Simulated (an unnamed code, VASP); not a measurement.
# HfSeS in two plane-wave programs, part 3 of 3

One calculation is typed for both programs; each brings its own data sets. How far apart do they land? The cell is taken from a series of runs on this material, whose earlier steps may have relaxed, scaled, displaced or heated it; both programs get it as it stands.

VASP 6.6.1 and the unnamed code.

So far: The starting structure; the unnamed code: zone-centre phonons, LDA, pair 1; VASP: zone-centre phonons, LDA, pair 1; Side by side.

## (5) VASP: zone-centre phonons, LDA, pair 2

Level of this step: LDA; plane waves and PAW (Hf_pv, S, Se) (VASP).

Second derivatives magnify differences that forces hide, and they need a tight electronic threshold.

Input file INCAR:

```
SYSTEM = HfSeS
PREC = Accurate
ENCUT = 500
EDIFF = 1E-08
NELM = 120
ISMEAR = 0
SIGMA = 0.01
LREAL = .FALSE.
ALGO = Normal
GGA = PW92
NBANDS = 17
LASPH = .TRUE.
LORBIT = 11
LWAVE = .FALSE.
LCHARG = .FALSE.
ISIF = 2
IBRION = 8
GGA_COMPAT = .FALSE.
EFERMI = MIDGAP
NELMDL = -8
KPAR = 2
```

Input file POSCAR:

```
HfSeS
1.0
    3.7276458053      0.0000000000      0.0000000000
   -1.8638229027      3.2282359637      0.0000000000
    0.0000000000      0.0000000000     30.0000000000
Hf S Se
1 1 1
Direct
    0.0000000000      0.0000000000      0.3348691660
    0.3333333333      0.6666666667      0.3791163698
    0.6666666667      0.3333333333      0.2826811309
```

Input file KPOINTS:

```
Automatic mesh
0
Gamma
12 12 1
0 0 0
```

The projector-augmented-wave data sets are Hf_pv, S and Se (LDA family, release 64).

Command:

```
mpirun -np 2 vasp_std
```

Numbers of over 12 decimals in the logs are rounded to 6 here.

Output:

```text
[banner, memory and clock lines left out]
running    2 mpi-ranks, on    1 nodes
[...]
[... a notice as in an earlier step ...]

 LDA part: xc-table for (Slater(with rela. corr.)+PW92), standard interpolation
 POSCAR, INCAR and KPOINTS ok, starting setup
[...]
entering main loop
       N       E                     dE             d eps       ncg     rms          rms(c)
DAV:   1     0.110267197951E+03    0.11027E+03   -0.88053E+03   806   0.874E+02
DAV:   2    -0.105037007800E+02   -0.12077E+03   -0.11720E+03   877   0.161E+02
DAV:   3    -0.251995467492E+02   -0.14696E+02   -0.14647E+02   927   0.571E+01
DAV:   4    -0.254367829211E+02   -0.23724E+00   -0.23670E+00   898   0.892E+00
[...]
DAV:  29    -0.237355894763E+02   -0.66304E-07    0.32405E-10   712   0.703E-05    0.122E-04
DAV:  30    -0.237355895256E+02   -0.49317E-07    0.27874E-10   661   0.491E-05    0.289E-05
DAV:  31    -0.237355895329E+02   -0.73442E-08    0.51220E-10   608   0.180E-05
   1 F= -.23735590E+02 E0= -.23735590E+02  d E =0.000000E+00
[...]
RMM:  12    -0.804564898710E-01   -0.40483E-07    0.12030E-08  4832   0.394E-05    0.347E-05
RMM:  13    -0.804565310548E-01   -0.41184E-07    0.39351E-09  4705   0.198E-05    0.106E-05
RMM:  14    -0.804565391961E-01   -0.81413E-08    0.41026E-09  4575   0.118E-05    0.645E-06
 first order change of Fermi-energy   0.20676E+00
 force on displaced ion       3 direction 1 :  -3.883  -0.000  -0.001
 Linear response progress:
  Degree of freedom:   6/  6
       N       E                     dE             d eps       ncg     rms          rms(c)
RMM:   1    -0.118422174037E+00   -0.11842E+00    0.68690E-02  1592   0.139E+00
RMM:   2    -0.118427081151E+00   -0.49071E-05   -0.21493E-03  1124   0.228E-01    0.473E-01
RMM:   3    -0.118342229352E+00    0.84852E-04   -0.31212E-04  1132   0.801E-02    0.295E-01
RMM:   4    -0.118441911385E+00   -0.99682E-04   -0.14418E-04  1138   0.500E-02    0.225E-02
[...]
RMM:  11    -0.118379580198E+00   -0.81202E-07   -0.26827E-10  1192   0.111E-04    0.156E-04
RMM:  12    -0.118379730426E+00   -0.15023E-06   -0.10976E-08  1224   0.219E-04    0.676E-05
RMM:  13    -0.118379728705E+00    0.17208E-08    0.11690E-08  1211   0.379E-05    0.447E-05
 first order change of Fermi-energy  -0.50622E+00
 force on displaced ion       3 direction 3 :   0.000   0.000  -9.420
 Linear response finished
```

Parts of OUTCAR (step 5):

```text
  Total       -2.0033063     -2.0033063     -0.1084089      0.0000000      0.0000000      0.0000000
  in kB       -8.8907169     -8.8907169     -0.4811209      0.0000000      0.0000000      0.0000000
  external PRESSURE =      -6.0875182 kB  Pullay stress =       0.0000000 kB

 POSITION                                       TOTAL-FORCE (eV/Angst)
 -----------------------------------------------------------------------------------
      0.00000      0.00000     10.04607        -0.000000     -0.000000      0.018869
     -0.00000      2.15216     11.37349        -0.000000      0.000000     -0.042757
      1.86382      1.07608      8.48043         0.000000      0.000000      0.023887
 -----------------------------------------------------------------------------------
    total drift:                               -0.000000      0.000000     -0.000082

[... 2 further parts left out ...]
```

## (6) the unnamed code: zone-centre phonons, LDA, pair 2

The same cell, functional (in two slightly different forms) and mesh now go to the unnamed code, which takes its cutoff from its data sets.

The cell is taken from a series of runs on this material, whose earlier steps may have relaxed, scaled, displaced or heated it; both programs get it as it stands.

Input file input.yaml:

```yaml
crystal:
  lattice:
    - [3.7276458053, 0.0, 0.0]
    - [-1.8638229027, 3.2282359637, 0.0]
    - [0.0, 0.0, 30.0]
  atoms:
    - { symbol: Hf, position: [0.0, 0.0, 0.334869166] }
    - { symbol: S, position: [0.3333333333, 0.6666666667, 0.3791163698] }
    - { symbol: Se, position: [0.6666666667, 0.3333333333, 0.2826811309] }
  periodic: [true, true, false]
kpoints:
  mp_grid: { grid: [12, 12, 1] }
hamiltonian:
  xc: lda
  pseudopotentials: { kind: paw, paw: { folder: soft_1 }, xc_functional: pbe }
scf:
  occupations: { method: fixed }
output:
  eigenvalues: true
phonons:
  method: dfpt
```

Command:

```
dft run input.yaml --threads 8 --pin off --max-ram 16384MiB --backend cpu --events-out ev --progress --plain --runs-dir out
```

Output:

```text
[...]
Crystal: 3 atoms, lattice volume = 361.012 Å³
Basis set: ecut = 420 eV, 7085 PW (Γ), exchange–correlation on 50×50×432 points (8 copies of the dense FFT grid, shifted against one another)
Bands: 29, of which v1, the nominal top of the filled ones, is band 24 counted from 1 (23 counted from 0)
Symmetry: 6 space group operations
k-points: 43 of 144 (irreducible under 2 space group operations, time reversal used)
[...]
k-point 2: bands = [... 20 lower, -8.9557, -7.7238, -6.7224, -6.6798, -4.6300, -3.7535, -3.1716, -1.7115, ... 1 higher]
  k-point 42: bands = [... 20 lower, -9.1320, -8.4229, -8.2320, -7.4190, -4.0078, -3.3702, -2.7743, -1.3147, ... 1 higher]
[...]
ASR residual: 1.527e-4 → 0.000e0 eV/Å²; symmetrization residual: 2.518e-5 eV/Å²
  ASR residual per site (eV/Å²): 6.78e-5 1.04e-4 1.53e-4
  Γ frequencies (cm⁻¹): 0.00 0.00 0.00 107.38 107.38 211.01 226.06 226.06 292.88
[...]
[key lines of the parts left out:]
SCF converged after 13 iterations
Free energy (F): -21734.447011 eV
Fermi energy:    -6.066743 eV
```

Run time: 63 s. Hardware: 8 threads of Arm Neoverse V1, shared host; peak memory 1.9 GiB.

## (7) Comparison

What differs besides the data sets and the points named for the pairs above, as far as they apply: the data sets hold 48 valence electrons in the unnamed code (on its PAW soft_1 files) and 22 in VASP. Total energies have different zeros and are not compared.

The two programs side by side:

```
                  quantity  unnamed  VASP  difference
optical mode 1 to 2 (cm⁻¹)   107.4  106.8     +0.58 %
     optical mode 3 (cm⁻¹)   211.0  211.0     +0.00 %
optical mode 4 to 5 (cm⁻¹)   226.1  225.3     +0.36 %
     optical mode 6 (cm⁻¹)   292.9  293.0     -0.04 %
```

Modes are paired by rising frequency, not by their patterns, so a pair may set unlike modes beside each other; they are those without the splitting of longitudinal modes. Where the cell holds vacuum, a pressure given here is an average over it and none of the material.

## (8) Summary of results

| Property | Result |
| --- | --- |
| r.m.s. difference of the optical zone-centre modes, each program's sorted by frequency (zone-centre phonons, LDA, pair 1) | 0.55 cm⁻¹ |
| difference in optical mode 1 (zone-centre phonons, LDA, pair 1) | +0.9 % |
| r.m.s. difference of the optical zone-centre modes, each program's sorted by frequency (zone-centre phonons, LDA, pair 2) | 0.59 cm⁻¹ |
| difference in optical mode 1 to 2 (zone-centre phonons, LDA, pair 2) | +0.6 % |

In words: The r.m.s. difference of the optical zone-centre modes, each program's sorted by frequency is 0.55 cm⁻¹ (zone-centre phonons, LDA, pair 1). The data sets hold unlike numbers of valence electrons (48 in the unnamed code and 22 in VASP), so part of the differences may come from the potentials. Among the rows given in per cent, the largest difference of the zone-centre phonons, LDA, pair 1 pair is in optical mode 1, +0.9 %. Among the rows given in per cent, the largest difference of the zone-centre phonons, LDA, pair 2 pair is in optical mode 1 to 2, +0.6 %. Such differences can come from data sets, numerical settings and the points named under the comparisons, not from the functional's error against experiment.

[Lines on the potential files, build, host, timing and source positions are cut from VASP's logs without a mark.]

[Logs are printed without paths, hosts, clocks, repeated set-up lines and the standing remarks that a program may print on its own settings, such as how far it seeks lower states.]

[Hosts, paths, dates, database ids (printed as entryN), source tags and the programs' standing remarks are cut or masked in the printed files.]

[VASP runs that did not converge can be left out without a line of their own.]
